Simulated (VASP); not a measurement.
# TeP (I-4m2) in VASP: further runs

The runs below take TeP through relaxation of cell and atoms, relaxation of the atoms, single point, with PBE, PBEsol, vdW-DF.

All numbers are computed with VASP 6.6.1; they aren't measurements. Logs are shortened: lines on timing, memory, paths and dates and some standing lists are left out, and cuts for length are marked.

### 1 Starting point

The structure is tetragonal, space group I-4m2 (No. 119). The conventional cell has a = 4.498 Å, b = 4.498 Å, c = 6.002 Å, α = 90.00°, β = 90.00°, γ = 90.00°. Te (site symmetry -4m2) has 4 P at 2.70 Å as nearest neighbours. Around P (site symmetry -4m2) lie 4 Te at 2.70 Å.

The cell was built by a generator and needn't be a form met in nature.

### 2 Relaxation of cell and atoms, PBE

The input, INCAR:

```
PREC     = Accurate       # precision mode
ENCUT    = 600            # plane-wave cutoff, eV
EDIFF    = 1E-6           # SCF threshold, eV
ISMEAR   = 0              # smearing method
SIGMA    = 0.05           # smearing width, eV
LREAL    = False          # projectors in reciprocal space
LASPH    = True           # aspherical terms in the spheres
NELM     = 100            # most SCF steps
ALGO     = Fast           # electronic algorithm
ISIF     = 3              # what is computed and relaxed
LWAVE    = False          # write WAVECAR
LCHARG   = False          # write CHGCAR
GGA      = PE             # functional
IBRION   = 2              # ionic algorithm
NSW      = 40             # ionic steps
EDIFFG   = -0.01          # ionic threshold
```

The input, KPOINTS:

```
regular mesh
0
Gamma
  8 8 8
```

The input, POSCAR:

```
TeP
1.0
   -2.2492180000      2.2492180000      3.0008357100
    2.2492180000     -2.2492180000      3.0008357100
    2.2492180000      2.2492180000     -3.0008357100
Te P
1 1
Direct
    0.0000000000      0.0000000000      0.0000000000
    0.2500000000      0.7500000000      0.5000000000
```

Potentials or basis: VASP PAW PBE potentials, release 64 (Te, P).

Command:

```
cat potpaw_PBE.64/Te/POTCAR potpaw_PBE.64/P/POTCAR > POTCAR
mpirun -np 1 vasp_std > vasp.out
```

OUTCAR:

```text
PREC = Accurate
   ENCUT = 600
   EDIFF = 1E-6
   ISMEAR = 0
   LREAL = False
   LASPH = True
   NELM = 100
   ISIF = 3
   GGA = PE
   IBRION = 2
   NSW = 40
   EDIFFG = -0.01

 ion  position               nearest neighbor table
   1  0.000  0.000  0.000-   2 2.70   2 2.70   2 2.70   2 2.70
   2  0.250  0.750  0.500-   1 2.70   1 2.70   1 2.70   1 2.70

  LATTYP: Found a body centered tetragonal cell.
 ALAT       =     4.4984360000
 C/A-ratio  =     1.3341684577

  Lattice vectors:

 A1 = (  -2.2492180000,   2.2492180000,   3.0008357100)
 A2 = (   2.2492180000,  -2.2492180000,   3.0008357100)
 A3 = (   2.2492180000,   2.2492180000,  -3.0008357100)

Analysis of symmetry for initial positions (statically):
=====================================================================
 Subroutine PRICEL returns:
 Original cell was already a primitive cell.

 Routine SETGRP: Setting up the symmetry group for a
 body centered tetragonal supercell.

 Subroutine GETGRP returns: Found  8 space group operations
 (whereof  8 operations were pure point group operations)
 out of a pool of 16 trial point group operations.

The static configuration has the point symmetry D_2d.

Analysis of symmetry for dynamics (positions and initial velocities):
=====================================================================
 Subroutine PRICEL returns:
 Original cell was already a primitive cell.

 Routine SETGRP: Setting up the symmetry group for a
 body centered tetragonal supercell.

 Subroutine GETGRP returns: Found  8 space group operations
 (whereof  8 operations were pure point group operations)
 out of a pool of 16 trial point group operations.

The dynamic configuration has the point symmetry D_2d.

 Subroutine INISYM returns: Found  8 space group operations
 (whereof  8 operations are pure point group operations),
 and found     1 'primitive' translations

----------------------------------------------------------------------------------------

                                     Primitive cell

  volume of cell :      60.7247

  direct lattice vectors                    reciprocal lattice vectors
    -2.249218000  2.249218000  3.000835710     0.000000000  0.222299484  0.166620251
     2.249218000 -2.249218000  3.000835710     0.222299484  0.000000000  0.166620251
     2.249218000  2.249218000 -3.000835710     0.222299484  0.222299484  0.000000000

  length of vectors
     4.372982756  4.372982756  4.372982756     0.277811750  0.277811750  0.314378945

  position of ions in fractional coordinates (direct lattice)
     0.000000000  0.000000000  0.000000000
     0.250000000  0.750000000  0.500000000

  ion indices of the primitive-cell ions
   primitive index   ion index
                 1           1
                 2           2

----------------------------------------------------------------------------------------

 KPOINTS: regular mesh

Automatic generation of k-mesh.
 Grid dimensions read from file:
 generate k-points for:    8    8    8

 Generating k-lattice:

  Cartesian coordinates                     Fractional coordinates (reciprocal lattice)
     0.000000000  0.027787435  0.020827531     0.125000000 -0.000000000  0.000000000
     0.027787435  0.000000000  0.020827531    -0.000000000  0.125000000  0.000000000
     0.027787435  0.027787435  0.000000000     0.000000000  0.000000000  0.125000000

  Length of vectors
     0.034726469  0.034726469  0.039297368

  Shift w.r.t. Gamma in fractional coordinates (k-lattice)
     0.000000000  0.000000000  0.000000000

 Subroutine IBZKPT returns following result:
 ===========================================

 Found     59 irreducible k-points:

 Following reciprocal coordinates:
            Coordinates               Weight
  0.000000  0.000000  0.000000      1.000000
  0.125000 -0.000000  0.000000      8.000000
  0.250000 -0.000000  0.000000      8.000000
  0.375000 -0.000000  0.000000      8.000000
  0.500000 -0.000000  0.000000      4.000000
  0.125000  0.125000  0.000000      8.000000
[... 16 lines left out ...]
  0.250000  0.125000  0.125000     16.000000
  0.375000  0.125000  0.125000      8.000000
 [... further k-points ...]
   k-points           NKPTS =     59   k-points in BZ     NKDIM =     59   number of bands    NBANDS=      9
   number of dos      NEDOS =    301   number of ions     NIONS =      2
   total plane-waves  NPLWV =  46656
   dimension x,y,z NGX =    36 NGY =   36 NGZ =   36
   dimension x,y,z NGXF=    72 NGYF=   72 NGZF=   72
   ions per type =               1   1
   NGX,Y,Z   is equivalent  to a cutoff of  13.69, 13.69, 13.69 a.u.
   NGXF,Y,Z  is equivalent  to a cutoff of  27.37, 27.37, 27.37 a.u.
 SYSTEM =  unknown system
   PREC   = accura    normal or accurate (medium, high low for compatibility)
   ISTART =      0    job   : 0-new  1-cont  2-samecut
   ICHARG =      2    charge: 1-file 2-atom 10-const
   ISPIN  =      1    spin polarized calculation?
   LNONCOLLINEAR =      F non collinear calculations
   LSORBIT =      F    spin-orbit coupling
   LASPH  =      T    aspherical Exc in radial PAW
   ENCUT  =  600.0 eV  44.10 Ry    6.64 a.u.   8.73  8.73  8.73*2*pi/ulx,y,z
   NELM   =    100;   NELMIN=  2; NELMDL= -5     # of ELM steps
   EDIFF  = 0.1E-05   stopping-criterion for ELM
   LREAL  =      F    real-space projection
   EDIFFG = -.1E-01   stopping-criterion for IOM
   NSW    =     40    number of steps for IOM
   IBRION =      2    ionic relax: 0-MD 1-quasi-New 2-CG
   NFREE  =      1    steps in history (QN), initial steepest desc. (CG)
   ISIF   =      3    stress and relaxation
   ISYM   =      2    0-nonsym 1-usesym 2-fastsym
   POTIM  = 0.5000    time-step for ionic-motion
   TEBEG  =    0.0;   TEEND  =   0.0 temperature during run
   PSTRESS=    0.0 pullay stress
   NELECT =      11.0000    total number of electrons
   NUPDOWN=      -1.0000    fix difference up-down
   EMIN   =  10.00;   EMAX   =-10.00  energy-range for DOS
   EFERMI =   0.00;   METHOD = LEGACY
   ISMEAR =     0;   SIGMA  =   0.05  broadening in eV -4-tet -1-fermi 0-gaus
   EFERMI_NEDOS =   21; number of points for ismear=-14 and -15
   IALGO  =     68    algorithm
   IMIX   =      4    mixing-type and parameters
     AMIX     =   0.40;   BMIX     =  1.00
     AMIX_MAG =   1.60;   BMIX_MAG =  1.00
  volume/ion in A,a.u.               =      30.36       204.90
  Fermi-wavevector in a.u.,A,eV,Ry     =   0.926298  1.750449 11.674174  0.858028
  Thomas-Fermi vector in A             =   2.052245
   LORBIT       =      0    0 simple, 1 ext, 2 COOP (PROOUT), +10 PAW based schemes
   GGA     = PE    functional components
   LHFCALC =     F    Hartree Fock is set to
   AEXX    =    0.0000 exact exchange contribution
   IVDW    =     0    specifies the selected vdW correction
   LEPSILON=     F    determine dielectric tensor
   LRPA    =     F    only Hartree local field effects (RPA)
 conjugate gradient relaxation of ions
 non-spin polarized calculation
 RMM-DIIS sequential band-by-band and
 Gauss-broadening in eV      SIGMA  =   0.05
  energy-cutoff  :      600.00
  volume of cell :       60.72
 maximum number of plane-waves:      2044
   NGX = 17   NGY = 17   NGZ = 17

--------------------------------------- Ionic step        1  -------------------------------------------

 number of electron      11.0000000 magnetization

 Free energy of the ion-electron system (eV)
  ---------------------------------------------------
  ext. energy  EPLUGINS =         0.00000000
  ---------------------------------------------------
  free energy    TOTEN  =        -7.21774816 eV

  energy without entropy =       -7.21681627  energy(sigma->0) =       -7.21728221

------------------------ aborting loop because EDIFF is reached ----------------------------------------

  FORCE on cell =-STRESS in cart. coord.  units (eV):
  Direction    XX          YY          ZZ          XY          YZ          ZX
  --------------------------------------------------------------------------------------
  -------------------------------------------------------------------------------------
  Total        1.5241751      1.5241751      0.5310898      0.0000000      0.0000000      0.0000000
  in kB       40.2142637     40.2142637     14.0124228      0.0000000      0.0000000      0.0000000
  external PRESSURE =      31.4803168 kB  Pullay stress =       0.0000000 kB
[... 89 lines left out ...]
  FREE ENERGIE OF THE ION-ELECTRON SYSTEM (eV)
  ---------------------------------------------------
  free  energy   TOTEN  =        -7.2691232961 eV

  energy  without entropy=       -7.2670285142  energy(sigma->0) =       -7.26807591

 E-fermi :   5.0292     XC(G=0):  -9.0216

 val. band max:        5.0204536669   @ k =   0.3750   0.1250   0.0000
 cond. band min:       5.0801101138   @ k =  -0.1250   0.1250   0.1250
 fundamental gap:      0.0596564469
 Fermi energy:         5.0292131828

 k-point     1 :       0.0000    0.0000    0.0000
  band No.  band energies     occupation
      1      -8.3185      2.00000
      2      -1.6281      2.00000
      3       1.8642      2.00000
      4       1.8642      2.00000
      5       4.2580      2.00000
      6       4.8010      2.00000
      7       6.7543      0.00000
      8       6.7543      0.00000
      9      10.5837      0.00000
[... 265 lines left out ...]
 k-point    24 :       0.3750    0.1250    0.1250
  band No.  band energies     occupation
      1      -6.6918      2.00000
      2      -4.6438      2.00000
      3       0.2017      2.00000
      4       1.7089      2.00000
      5       3.4391      2.00000
      6       6.0208      0.00000
      7       6.5790      0.00000
      8       7.5746      0.00000
      9      11.1531      0.00000

 [... further k-points ...]

[... ionic steps 4 to 14 ...]

--------------------------------------- Ionic step       15  -------------------------------------------

 number of electron      10.9999999 magnetization

------------------------ aborting loop because EDIFF is reached ----------------------------------------

  FORCE on cell =-STRESS in cart. coord.  units (eV):
  Direction    XX          YY          ZZ          XY          YZ          ZX
  --------------------------------------------------------------------------------------
  -------------------------------------------------------------------------------------
  Total       -0.6720470     -0.6720470     -0.2137330      0.0000000      0.0000000      0.0000000
  in kB      -19.4727089    -19.4727089     -6.1929594      0.0000000      0.0000000      0.0000000
  external PRESSURE =     -15.0461257 kB  Pullay stress =       0.0000000 kB
[... 57 lines left out ...]
  energy  without entropy=       -7.5833416259  energy(sigma->0) =       -7.58386292

--------------------------------------- Ionic step       17  -------------------------------------------

 number of electron      10.9999999 magnetization

 Free energy of the ion-electron system (eV)
  ---------------------------------------------------
  ext. energy  EPLUGINS =         0.00000000
  ---------------------------------------------------
  free energy    TOTEN  =        -7.59366740 eV

  energy without entropy =       -7.59259809  energy(sigma->0) =       -7.59313275

 E-fermi :   5.8845     XC(G=0):  -9.3743

 val. band max:        5.8830923849   @ k =   0.5000   0.5000   0.1250
 cond. band min:       5.9811904356   @ k =  -0.2500   0.3750   0.2500
 fundamental gap:      0.0980980507
 Fermi energy:         5.8844509855

 k-point     1 :       0.0000    0.0000    0.0000
  band No.  band energies     occupation
      1      -7.9477      2.00000
      2      -0.4339      2.00000
      3       2.5138      2.00000
      4       2.5138      2.00000
      5       5.2101      2.00000
      6       5.7204      2.00000
      7       7.8249      0.00000
      8       7.8249      0.00000
      9       9.7606      0.00000
[... 305 lines left out ...]
  FREE ENERGIE OF THE ION-ELECTRON SYSTEM (eV)
  ---------------------------------------------------
  free  energy   TOTEN  =        -7.5936674046 eV

  energy  without entropy=       -7.5925980855  energy(sigma->0) =       -7.59313275

 reached required accuracy - stopping structural energy minimisation
```

It took 2.8 min on 1 thread of Intel Xeon 6975P-C (Granite Rapids), shared host; peak memory 0.25 GiB.

What came out:

* Free energy: -7.5937 eV
* Relaxed volume: 26.94 Å³/atom
* Relaxed cell: a = 4.152 Å, b = 4.152 Å, c = 4.152 Å, α = 104.84°, β = 104.84°, γ = 119.20°
* Space group after relaxing (to 0.05 Å): I-4m2 (No. 119)
* Energy gained by relaxing: 188.0 meV/atom
* Ionic steps: 17
* Pressure after relaxing: 0.0 GPa
* Band gap on the k mesh: none (metal or under the smearing width)

Step by step:
| step | energy change (eV) | largest force (eV/Å) | pressure (GPa) | volume (Å³) |
| --- | --- | --- | --- | --- |
| 1 | 0.0000 | 0.0000 | 3.15 | 60.72 |
| 2 | -0.0508 | 0.0000 | -0.66 | 66.11 |
| 3 | -0.0514 | 0.0000 | -0.34 | 65.55 |
| 4 | -0.0630 | 0.0000 | -0.37 | 65.38 |
| 5 | -0.1071 | 0.0000 | -0.55 | 64.78 |
| 6 | -0.2002 | 0.0000 | -1.10 | 63.10 |
| 7 | -0.3061 | 0.0000 | -3.99 | 57.67 |
| 8 | -0.2799 | 0.0000 | -2.19 | 61.16 |
| 9 | -0.3180 | 0.0000 | -3.26 | 59.54 |
| 10 | -0.3220 | 0.0000 | -3.26 | 59.24 |
| 11 | -0.3308 | 0.0000 | -3.26 | 58.35 |
| 12 | -0.3333 | 0.0000 | -3.17 | 56.53 |
| 13 | -0.3348 | 0.0000 | -3.25 | 57.38 |
| 14 | -0.3455 | 0.0000 | -2.86 | 56.85 |
| 15 | -0.3683 | 0.0000 | -1.50 | 55.29 |
| 16 | -0.3666 | 0.0000 | 1.84 | 52.26 |
| 17 | -0.3759 | 0.0000 | -0.04 | 53.87 |

Final structure:
```
Te P
1.0
    -2.53193    2.53193    2.10091
     2.53193   -2.53193    2.10091
     2.53193    2.53193   -2.10091
Te P
1 1
Direct
  0.00000 0.00000 0.00000
  0.25000 0.75000 0.50000
```

Levels at points of the mesh, in eV from the Fermi level:
```csv
k point,band 2,band 3,band 4,band 5,band 6,band 7,band 8,band 9
"(0.00, 0.00, 0.00)",-6.32,-3.37,-3.37,-0.67,-0.16,1.94,1.94,3.88
"(0.50, 0.00, 0.00)",-9.42,-4.40,-3.81,-2.60,0.81,0.83,2.68,7.10
"(0.50, 0.50, 0.00)",-10.77,-2.98,-2.88,-0.46,-0.05,1.84,1.90,4.74
"(0.50, 0.50, 0.50)",-9.83,-5.86,-5.86,-1.64,-1.26,5.02,5.02,7.55
```

(Continued in part 2 of 2.)
